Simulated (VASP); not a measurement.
# OsCl4 in VASP: a series of runs

Runs on OsCl4. Level: PBE. Tasks: single point.

Everything below comes from runs of VASP 6.6.1. Logs are shortened: lines on timing, memory, paths and dates and some standing lists are left out, and cuts for length are marked.

## Step 1: The slab as given

The cell holds a slab with vacuum, 5 atoms: a = 3.586 Å, b = 5.663 Å, c = 14.387 Å, α = 90.00°, β = 90.00°, γ = 89.23°.

The cell was built by a generator and needn't be a form met in nature.

## Step 2: Single point, PBE

The input, INCAR:

```
PREC = Accurate
ENCUT = 520
EDIFF = 1E-7
ISMEAR = -1
SIGMA = 0.1
LREAL = False
LASPH = True
NELM = 60
ALGO = Fast
ISIF = 2
LWAVE = False
LCHARG = True
GGA = PE
LELF = True
LVHAR = True
NBANDS = 26
```

The input, KPOINTS:

```
Automatic mesh
0
Gamma
  4 3 1
```

The input, POSCAR:

```
OsCl4
1.0
    3.5857240000      0.0000000000      0.0000000000
    0.0757800000      5.6622400000      0.0000000000
    0.0000000000      0.0000000000     14.3865060000
Cl Os
4 1
Direct
    0.4427451978      0.1426091088      0.1391251635
    0.4547352248      0.7276720874      0.2813642868
    0.9829429422      0.2067551005      0.3157720853
    0.0236565382      0.7135811975      0.0932671213
    0.9510416715      0.9335847650      0.2079675913
```

Potentials or basis: VASP PAW PBE potentials, release 64 (Cl, Os).

Run with:

```sh
$ cat potpaw_PBE.64/Cl/POTCAR potpaw_PBE.64/Os/POTCAR > POTCAR
$ mpirun -np 1 vasp_std > vasp.out
```

OUTCAR:

```text
PREC = Accurate
   ENCUT = 520
   EDIFF = 1E-7
   ISMEAR = -1
   LREAL = False
   LASPH = True
   NELM = 60
   ISIF = 2
   GGA = PE

 ion  position               nearest neighbor table
   1  0.443  0.143  0.139-   5 2.36   5 2.38
   2  0.455  0.728  0.281-   5 2.38   5 2.39
   3  0.983  0.207  0.316-   5 2.19
   4  0.024  0.714  0.093-   5 2.08
   5  0.951  0.934  0.208-   4 2.08   3 2.19   1 2.36   1 2.38   2 2.38   2 2.39

  LATTYP: Found a simple monoclinic cell.
 ALAT       =     3.5857240000
 B/A-ratio  =     4.0121621184
 C/A-ratio  =     1.5792478936
 COS(beta)  =    -0.0133821975

  Lattice vectors:

 A1 = (   3.5857240000,   0.0000000000,   0.0000000000)
 A2 = (   0.0000000000,   0.0000000000,  14.3865060000)
 A3 = (  -0.0757800000,  -5.6622400000,   0.0000000000)

Analysis of symmetry for initial positions (statically):
=====================================================================
 Subroutine PRICEL returns:
 Original cell was already a primitive cell.

 Routine SETGRP: Setting up the symmetry group for a
 simple monoclinic supercell.

 Subroutine GETGRP returns: Found  1 space group operations
 (whereof  1 operations were pure point group operations)
 out of a pool of  4 trial point group operations.

The static configuration has the point symmetry C_1 .

Analysis of symmetry for dynamics (positions and initial velocities):
=====================================================================
 Subroutine PRICEL returns:
 Original cell was already a primitive cell.

 Routine SETGRP: Setting up the symmetry group for a
 simple monoclinic supercell.

 Subroutine GETGRP returns: Found  1 space group operations
 (whereof  1 operations were pure point group operations)
 out of a pool of  4 trial point group operations.

The dynamic configuration has the point symmetry C_1 .

 Subroutine INISYM returns: Found  1 space group operations
 (whereof  1 operations are pure point group operations),
 and found     1 'primitive' translations

----------------------------------------------------------------------------------------

                                     Primitive cell

  volume of cell :     292.0925

  direct lattice vectors                    reciprocal lattice vectors
     3.585724000  0.000000000  0.000000000     0.278883707 -0.003732411  0.000000000
     0.075780000  5.662240000  0.000000000     0.000000000  0.176608551  0.000000000
     0.000000000  0.000000000 14.386506000     0.000000000  0.000000000  0.069509581

  length of vectors
     3.585724000  5.662747074 14.386506000     0.278908682  0.176608551  0.069509581

  position of ions in fractional coordinates (direct lattice)
     0.442745198  0.142609109  0.139125163
     0.454735225  0.727672087  0.281364287
     0.982942942  0.206755100  0.315772085
     0.023656538  0.713581197  0.093267121
     0.951041672  0.933584765  0.207967591

  ion indices of the primitive-cell ions
   primitive index   ion index
                 1           1
                 2           2
                 3           3
                 4           4
                 5           5

----------------------------------------------------------------------------------------

 KPOINTS: Automatic mesh

Automatic generation of k-mesh.
 Grid dimensions read from file:
 generate k-points for:    4    3    1

 Generating k-lattice:

  Cartesian coordinates                     Fractional coordinates (reciprocal lattice)
     0.069720927 -0.000933103  0.000000000     0.250000000 -0.000000000  0.000000000
     0.000000000  0.058869517  0.000000000     0.000000000  0.333333333  0.000000000
     0.000000000  0.000000000  0.069509581     0.000000000  0.000000000  1.000000000

  Length of vectors
     0.069727170  0.058869517  0.069509581

  Shift w.r.t. Gamma in fractional coordinates (k-lattice)
     0.000000000  0.000000000  0.000000000

 Subroutine IBZKPT returns following result:
 ===========================================

 Found      7 irreducible k-points:

 Following reciprocal coordinates:
            Coordinates               Weight
  0.000000  0.000000  0.000000      1.000000
  0.250000 -0.000000  0.000000      2.000000
  0.500000 -0.000000  0.000000      1.000000
  0.000000  0.333333  0.000000      2.000000
  0.250000  0.333333  0.000000      2.000000
  0.500000  0.333333  0.000000      2.000000
 -0.250000  0.333333  0.000000      2.000000
   k-points           NKPTS =      7   k-points in BZ     NKDIM =      7   number of bands    NBANDS=     26
   number of dos      NEDOS =    301   number of ions     NIONS =      5
   total plane-waves  NPLWV = 127008
   dimension x,y,z NGX =    28 NGY =   42 NGZ =  108
   dimension x,y,z NGXF=    56 NGYF=   84 NGZF=  216
   ions per type =               4   1
   NGX,Y,Z   is equivalent  to a cutoff of  12.98, 12.33, 12.48 a.u.
   NGXF,Y,Z  is equivalent  to a cutoff of  25.96, 24.66, 24.96 a.u.
 SYSTEM =  unknown system
   PREC   = accura    normal or accurate (medium, high low for compatibility)
   ISTART =      0    job   : 0-new  1-cont  2-samecut
   ICHARG =      2    charge: 1-file 2-atom 10-const
   ISPIN  =      1    spin polarized calculation?
   LNONCOLLINEAR =      F non collinear calculations
   LSORBIT =      F    spin-orbit coupling
   LASPH  =      T    aspherical Exc in radial PAW
   ENCUT  =  520.0 eV  38.22 Ry    6.18 a.u.   6.67 10.53 26.75*2*pi/ulx,y,z
   NELM   =     60;   NELMIN=  2; NELMDL= -5     # of ELM steps
   EDIFF  = 0.1E-06   stopping-criterion for ELM
   LREAL  =      F    real-space projection
   EDIFFG = 0.1E-05   stopping-criterion for IOM
   NSW    =      0    number of steps for IOM
   IBRION =     -1    ionic relax: 0-MD 1-quasi-New 2-CG
   NFREE  =      0    steps in history (QN), initial steepest desc. (CG)
   ISIF   =      2    stress and relaxation
   ISYM   =      2    0-nonsym 1-usesym 2-fastsym
   POTIM  = 0.5000    time-step for ionic-motion
   TEBEG  =    0.0;   TEEND  =   0.0 temperature during run
   PSTRESS=    0.0 pullay stress
   NELECT =      36.0000    total number of electrons
   NUPDOWN=      -1.0000    fix difference up-down
   EMIN   =  10.00;   EMAX   =-10.00  energy-range for DOS
   EFERMI =   0.00;   METHOD = LEGACY
   ISMEAR =    -1;   SIGMA  =   0.10  broadening in eV -4-tet -1-fermi 0-gaus
   EFERMI_NEDOS =   21; number of points for ismear=-14 and -15
   IALGO  =     68    algorithm
   IMIX   =      4    mixing-type and parameters
     AMIX     =   0.40;   BMIX     =  1.00
     AMIX_MAG =   1.60;   BMIX_MAG =  1.00
  volume/ion in A,a.u.               =      58.42       394.23
  Fermi-wavevector in a.u.,A,eV,Ry     =   0.814708  1.539576  9.030863  0.663750
  Thomas-Fermi vector in A             =   1.924664
   LORBIT       =      0    0 simple, 1 ext, 2 COOP (PROOUT), +10 PAW based schemes
   GGA     = PE    functional components
   LHFCALC =     F    Hartree Fock is set to
   AEXX    =    0.0000 exact exchange contribution
   IVDW    =     0    specifies the selected vdW correction
   LEPSILON=     F    determine dielectric tensor
   LRPA    =     F    only Hartree local field effects (RPA)
 non-spin polarized calculation
 RMM-DIIS sequential band-by-band and
  energy-cutoff  :      520.00
  volume of cell :      292.09
 maximum number of plane-waves:      7907
 NGX is ok and might be reduce to    28
   NGX = 13   NGY = 21   NGZ = 53

 number of electron      36.0000000 magnetization

 Free energy of the ion-electron system (eV)
  ---------------------------------------------------
  ext. energy  EPLUGINS =         0.00000000
  ---------------------------------------------------
  free energy    TOTEN  =       -19.70579153 eV

  energy without entropy =      -19.48394991  energy(sigma->0) =      -19.59487072

 E-fermi :  -2.4370     XC(G=0):  -4.1743

 val. band max:       -2.4677501032   @ k =   0.0000   0.0000   0.0000
 cond. band min:      -2.3915421955   @ k =   0.2500  -0.0000   0.0000
 fundamental gap:      0.0762079077
 Fermi energy:        -2.4369828612

 k-point     1 :       0.0000    0.0000    0.0000
  band No.  band energies     occupation
      1     -19.3116      2.00000
      2     -18.1779      2.00000
      3     -18.0108      2.00000
      4     -17.5031      2.00000
      5      -9.1228      2.00000
      6      -8.6072      2.00000
[... 18 lines left out ...]
     25       4.0850      0.00000
     26       4.5022      0.00000

 k-point     2 :       0.2500   -0.0000    0.0000
  band No.  band energies     occupation
      1     -18.9649      2.00000
      2     -18.2113      2.00000
      3     -18.0437      2.00000
      4     -17.4302      2.00000
      5      -8.7351      2.00000
      6      -8.3915      2.00000
[... 18 lines left out ...]
     25       4.9117      0.00000
     26       5.8960      0.00000

 k-point     3 :       0.5000   -0.0000    0.0000
  band No.  band energies     occupation
      1     -18.4767      2.00000
      2     -18.2818      2.00000
      3     -18.1453      2.00000
      4     -17.3596      2.00000
      5      -9.2665      2.00000
      6      -8.5954      2.00000
[... 18 lines left out ...]
     25       5.4104      0.00000
     26       5.5075      0.00000

 k-point     4 :       0.0000    0.3333    0.0000
  band No.  band energies     occupation
      1     -19.2302      2.00000
      2     -18.2006      2.00000
      3     -18.0853      2.00000
      4     -17.5281      2.00000
      5      -8.9361      2.00000
      6      -8.6463      2.00000
[... 18 lines left out ...]
     25       4.3592      0.00000
     26       4.6309      0.00000

 k-point     5 :       0.2500    0.3333    0.0000
  band No.  band energies     occupation
      1     -18.8961      2.00000
      2     -18.2327      2.00000
      3     -18.0900      2.00000
      4     -17.4510      2.00000
      5      -8.6594      2.00000
      6      -8.4815      2.00000
[... 18 lines left out ...]
     25       5.1242      0.00000
     26       5.3262      0.00000

 k-point     6 :       0.5000    0.3333    0.0000
  band No.  band energies     occupation
      1     -18.4409      2.00000
      2     -18.3037      2.00000
      3     -18.1463      2.00000
      4     -17.3677      2.00000
      5      -9.3149      2.00000
      6      -8.6988      2.00000
[... 18 lines left out ...]
     25       5.2704      0.00000
     26       5.7582      0.00000

 k-point     7 :      -0.2500    0.3333    0.0000
  band No.  band energies     occupation
      1     -18.8915      2.00000
      2     -18.2345      2.00000
      3     -18.0951      2.00000
      4     -17.4496      2.00000
      5      -8.6808      2.00000
      6      -8.4830      2.00000
[... 18 lines left out ...]
     25       5.0993      0.00000
     26       5.3722      0.00000

------------------------ aborting loop because EDIFF is reached ----------------------------------------

  FORCE on cell =-STRESS in cart. coord.  units (eV):
  Direction    XX          YY          ZZ          XY          YZ          ZX
  --------------------------------------------------------------------------------------
  -------------------------------------------------------------------------------------
  Total        2.0519544      7.0810307      8.9296972      0.2334529      6.0927657     -0.3909936
  in kB       11.2553193     38.8406594     48.9809101      1.2805288     33.4198576     -2.1446664
  external PRESSURE =      33.0256296 kB  Pullay stress =       0.0000000 kB

 VOLUME and BASIS-vectors are now :
 -----------------------------------------------------------------------------
  energy-cutoff  :      520.00
  volume of cell :      292.09
      direct lattice vectors                 reciprocal lattice vectors
     3.585724000  0.000000000  0.000000000     0.278883707 -0.003732411  0.000000000
     0.075780000  5.662240000  0.000000000     0.000000000  0.176608551  0.000000000
     0.000000000  0.000000000 14.386506000     0.000000000  0.000000000  0.069509581

 POSITION                                       TOTAL-FORCE (eV/Angst)
 -----------------------------------------------------------------------------------
      1.59837      0.80749      2.00152         0.619746      0.614322     -0.528986
      1.68570      4.12025      4.04785         0.291245     -0.023737      0.081784
      3.54023      1.17070      4.54286        -0.218298      1.106323      1.560681
      0.13890      4.04047      1.34179        -0.153928     -3.035446     -3.612273
      3.48092      5.28618      2.99193        -0.538764      1.338538      2.498795
 -----------------------------------------------------------------------------------
    total drift:                                0.000194     -0.000084      0.000175

  FREE ENERGIE OF THE ION-ELECTRON SYSTEM (eV)
  ---------------------------------------------------
  free  energy   TOTEN  =       -19.7057915345 eV

  energy  without entropy=      -19.4839499138  energy(sigma->0) =      -19.59487072
```

Run time: 44 s. Hardware: 1 thread of Intel Xeon 6975P-C (Granite Rapids), shared host; peak memory 0.36 GiB.

What came out:

```yaml
Free_energy: -19.7058 eV
Largest_force: 4.721 eV/Å
Band_gap_on_the_k_mesh: none (metal or under the smearing width)
```

Forces on the atoms (eV/Å):
```
Cl   0.620  0.614 -0.529
Cl   0.291 -0.024  0.082
Cl  -0.218  1.106  1.561
Cl  -0.154 -3.035 -3.612
Os  -0.539  1.339  2.499
```

Levels at points of the mesh, in eV from the Fermi level:
```tsv
k point	band 16	band 17	band 18	band 19	band 20	band 21
(0.00, 0.00, 0.00)	-1.80	-1.56	-0.03	0.19	2.29	3.27
(0.50, 0.00, 0.00)	-2.13	-1.11	-0.05	0.05	2.16	2.93
```

Caveat: the k mesh is coarse (spacing up to 0.44 Å⁻¹), so the values aren't converged. The run has no spin-orbit coupling, so splittings on Os are missing.

## Step 3: Single point, PBE

The input, INCAR:

```
SYSTEM = OsCl4
PREC     = Accurate       ! precision mode
ENCUT    = 520            ! plane-wave cutoff, eV
EDIFF    = 1E-6           ! SCF threshold, eV
ISMEAR   = -1             ! smearing method
SIGMA    = 0.1            ! smearing width, eV
LREAL    = .False.        ! projectors in reciprocal space
LASPH    = .True.         ! aspherical terms in the spheres
NELM     = 100            ! most SCF steps
ALGO     = Normal         ! electronic algorithm
ISIF     = 2              ! what is computed and relaxed
LWAVE    = .False.        ! write WAVECAR
LCHARG   = .True.         ! write CHGCAR
GGA      = PE             ! functional
LELF     = .True.         ! ELF
LVHAR    = .True.       
NBANDS   = 26             ! bands
```

The input, KPOINTS:

```
regular mesh
0
Gamma
  4 3 1
  0 0 0
```

The input, POSCAR:

```
OsCl4
1.0
    3.5857240000      0.0000000000      0.0000000000
    0.0757800000      5.6622400000      0.0000000000
    0.0000000000      0.0000000000     14.3865060000
Cl Os
4 1
Direct
    0.4463812374      0.1581035067      0.1395172671
    0.4432646987      0.7362118172      0.2790499653
    0.9905699878      0.2101401565      0.3176410589
    0.0325554637      0.6845222032      0.0847309277
    0.9494221511      0.9338902978      0.2095682579
```

Potentials or basis: VASP PAW PBE potentials, release 64 (Cl, Os).

Run with:

```sh
$ cat potpaw_PBE.64/Cl/POTCAR potpaw_PBE.64/Os/POTCAR > POTCAR
$ mpirun -np 1 vasp_std > vasp.out
```

It took 38 s on 1 thread of Intel Xeon 6975P-C (Granite Rapids), shared host; peak memory 0.35 GiB.

Results (log left out):

```
Free energy            : -20.1042 eV
Largest force          : 1.334 eV/Å
Band gap on the k mesh : none (metal or under the smearing width)
```

Forces in eV/Å, atoms in the order of the input:
```
Cl   0.329 -0.350 -0.250
Cl   0.703 -0.306  0.242
Cl  -0.338  0.667  1.104
Cl  -0.568  0.162  0.113
Os  -0.127 -0.173 -1.209
```

Levels at points of the mesh, in eV from the Fermi level:
```
           k point  band 16  band 17  band 18  band 19  band 20  band 21
(0.00, 0.00, 0.00)    -1.50    -1.32     0.02     0.12     2.43     3.16
(0.50, 0.00, 0.00)    -1.92    -0.95    -0.12     0.15     2.27     2.78
```

Caveat: the k mesh is coarse (spacing up to 0.44 Å⁻¹), so the values aren't converged. Spin-orbit coupling is left out, which matters for the levels of Os.
